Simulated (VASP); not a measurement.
VASP runs on InSb (space group F-43m) share one base input (PBE GGA, plane waves, VASP's PBE PAW potentials (set 64)) and change the settings named in each case.

### INCAR
```
! general
SYSTEM  = InSb
PREC    = Accurate
ENCUT   = 300
LREAL   = .False.
LASPH   = .True.

! electronic loop
EDIFF   = 1E-6
NELM    = 100
ALGO    = Normal
LMAXMIX = 4

! smearing
ISMEAR  = -1
SIGMA   = 0.1

! functional
GGA     = PE

! ions
ISIF    = 2

! output
LWAVE   = .False.
LCHARG  = .False.
```

### POSCAR
```
InSb
1
    0.0000000000     3.3467910000     3.3467910000
    3.3467910000     0.0000000000     3.3467910000
    3.3467910000     3.3467910000     0.0000000000
In Sb
1 1
Direct
  0.0000000000   0.0000000000   0.0000000000
  0.2500000000   0.2500000000   0.2500000000
```

**KPOINTS**
```
Regular mesh
0
Gamma
9 9 9
0 0 0
```

POTCAR, in this order: In_d Sb (PBE.64 set). Program: vasp_std.

The input is changed, and against the base run the energy per atom (σ→0) rises by 0.205 eV/atom; the pressure rises by 1.32 GPa. Which change was made?
(A) GGA_COMPAT = .FALSE., LNONCOLLINEAR = .TRUE., LSORBIT = .TRUE., MAGMOM = 0.0 0.0 0.0 0.0 0.0 0.0, program vasp_ncl
(B) KPOINTS 3×3×3 Γ-centred mesh
(C) GGA removed, POTCAR In_d Sb (LDA.64 set)

B, KPOINTS 3×3×3 Γ-centred mesh

At this cut-off the stress carries a Pulay error, which pulls relaxed volumes low.

The structure comes from a computed database's InSb entry; how it stands against other phases isn't given here. The cell was not relaxed at this level, and it may have been scaled.
